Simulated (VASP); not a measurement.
A 71-atom supercell of ZnO (wurtzite) holds O vacancy in charge state -1. It is relaxed twice, with the total moment held at 1 and at 3 μB. All values below come from PBE GGA, VASP's PBE PAW potentials (set 64) (plane waves; VASP). Run with PREC = Normal, LREAL = Auto, ISYM = 0, NELECT = 643.0, EDIFF = 1E-5, 400 eV cut-off, 1×1×1 Γ-centred mesh, Gaussian smearing of 0.050 eV, potentials Zn O.

The cell is charged, with a uniform compensating background. The supercell is sampled at Γ alone, which is coarse: total energies, pressure and levels can be off. The added electron sits in a spread-out conduction-band state, not in a level of the vacancy. The state with 3 μB also fills a higher conduction state at Γ, whose height depends on the cell's size, so the splitting holds for this cell and mesh only and can be off by over 1 eV for an isolated vacancy.

### Question
Which spin state lies lower, and by how much?

### Answer
The state with 1 μB lies lower, by 2.94 eV.

The cell is a supercell with a defect, built from ZnO (wurtzite).
